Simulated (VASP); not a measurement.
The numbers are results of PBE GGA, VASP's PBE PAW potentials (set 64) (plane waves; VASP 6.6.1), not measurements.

VASP input:

INCAR:
```
ALGO=Normal
EDIFF=1E-7
EDIFFG=-0.01
ENCUT=600
GGA=PE
IBRION=2
ISIF=3
ISMEAR=0
LASPH=.TRUE.
LCHARG=.FALSE.
LMAXMIX=6
LREAL=.FALSE.
LWAVE=.FALSE.
NELM=100
NSW=40
PREC=Accurate
PSTRESS=300
SIGMA=0.05
SYSTEM=EuO
```

POSCAR:
```
EuO
1.0
  0.0000000000   2.3448166693   2.3448166693
  2.3448166693   0.0000000000   2.3448166693
  2.3448166693   2.3448166693   0.0000000000
Eu O
1 1
Cartesian
  0.0000000000   0.0000000000   0.0000000000
  2.3448166693   2.3448166693   2.3448166693
```

**KPOINTS**
```
Automatic mesh
0
Gamma
8 8 8
0 0 0
```

POTCAR, in this order: Eu_2 O (PBE.64 set). Program: vasp_std.

Output of the run:

File OUTCAR:
```
 ion  position               nearest neighbor table
   1  0.000  0.000  0.000-   2 2.34   2 2.34   2 2.34   2 2.34   2 2.34   2 2.34
   2  0.500  0.500  0.500-   1 2.34   1 2.34   1 2.34   1 2.34   1 2.34   1 2.34
  LATTYP: Found a face centered cubic cell.
 ALAT       =     4.6896333386
 Subroutine PRICEL returns:
 Original cell was already a primitive cell.
 Subroutine GETGRP returns: Found 48 space group operations
The static configuration has the point symmetry O_h .
The dynamic configuration has the point symmetry O_h .
 Subroutine INISYM returns: Found 48 space group operations
 Subroutine IBZKPT returns following result:
 Found     29 irreducible k-points:

 Following reciprocal coordinates:
            Coordinates               Weight
  0.000000  0.000000  0.000000      1.000000
  0.125000  0.000000  0.000000      8.000000
  0.250000  0.000000  0.000000      8.000000
  0.375000  0.000000  0.000000      8.000000
  0.500000  0.000000  0.000000      4.000000
  0.125000  0.125000  0.000000      6.000000
  0.250000  0.125000  0.000000     24.000000
  0.375000  0.125000  0.000000     24.000000
  0.500000  0.125000  0.000000     24.000000
...
```

**OSZICAR**
```
       N       E                     dE             d eps       ncg     rms          rms(c)
DAV:   1     0.959830774229E+02    0.95983E+02   -0.68338E+03   678   0.138E+03
DAV:   2    -0.710315762428E+01   -0.10309E+03   -0.94504E+02   910   0.338E+02
DAV:   3    -0.147729284713E+02   -0.76698E+01   -0.75696E+01  1022   0.103E+02
DAV:   4    -0.148738095077E+02   -0.10088E+00   -0.10073E+00  1032   0.104E+01
DAV:   5    -0.148742502002E+02   -0.44069E-03   -0.44064E-03   961   0.543E-01    0.246E+01
DAV:   6    -0.128385993855E+02    0.20357E+01   -0.12294E+01  1003   0.338E+01    0.235E+01
DAV:   7    -0.128023911801E+02    0.36208E-01   -0.37117E-01   952   0.640E+00    0.140E+01
DAV:   8    -0.128171836877E+02   -0.14793E-01   -0.70153E-02  1003   0.352E+00    0.366E-01
DAV:   9    -0.128168542365E+02    0.32945E-03   -0.39276E-03  1019   0.605E-01    0.155E-01
DAV:  10    -0.128171473277E+02   -0.29309E-03   -0.61664E-04   755   0.287E-01    0.363E-02
DAV:  11    -0.128171413077E+02    0.60200E-05   -0.76511E-05  1016   0.103E-01    0.169E-02
DAV:  12    -0.128171420948E+02   -0.78706E-06   -0.15500E-05   692   0.417E-02    0.275E-03
DAV:  13    -0.128171421460E+02   -0.51224E-07   -0.87762E-07   872   0.101E-02
   1 F= -.79891412E+01 E0= -.79891412E+01  d E =-.798914E+01
```

**OUTCAR**
```
------------------------ aborting loop because EDIFF is reached ----------------------------------------
  FORCE on cell =-STRESS in cart. coord.  units (eV):
  Direction    XX          YY          ZZ          XY          YZ          ZX
  --------------------------------------------------------------------------------------
  Total        4.8383228      4.8383228      4.8383228      0.0000000      0.0000000      0.0000000
  in kB      300.6413740    300.6413740    300.6413740      0.0000000      0.0000000      0.0000000
  external PRESSURE =       0.6413740 kB  Pullay stress =     300.0000000 kB
  volume of cell :       25.78
      direct lattice vectors                 reciprocal lattice vectors
     0.000000000  2.344816669  2.344816669    -0.213236287  0.213236287  0.213236287
     2.344816669  0.000000000  2.344816669     0.213236287 -0.213236287  0.213236287
     2.344816669  2.344816669  0.000000000     0.213236287  0.213236287 -0.213236287
  FREE ENERGIE OF THE ION-ELECTRON SYSTEM (eV)
  ---------------------------------------------------
  free  energy   TOTEN  =       -12.8171421460 eV

  energy  without entropy=      -12.8171421460  energy(sigma->0) =      -12.81714215
  enthalpy is  TOTEN    =        -7.9891412001 eV   P V=        4.8280009459

 reached required accuracy - stopping structural energy minimisation
```
(Selected blocks of OUTCAR.)

The 4f electrons are frozen in the core of the lanthanide potential, so 4f levels, which can set the real gap, and their magnetism are missing.

The compound is EuO in the rock salt structure. It was relaxed first under an external pressure of 30 GPa.
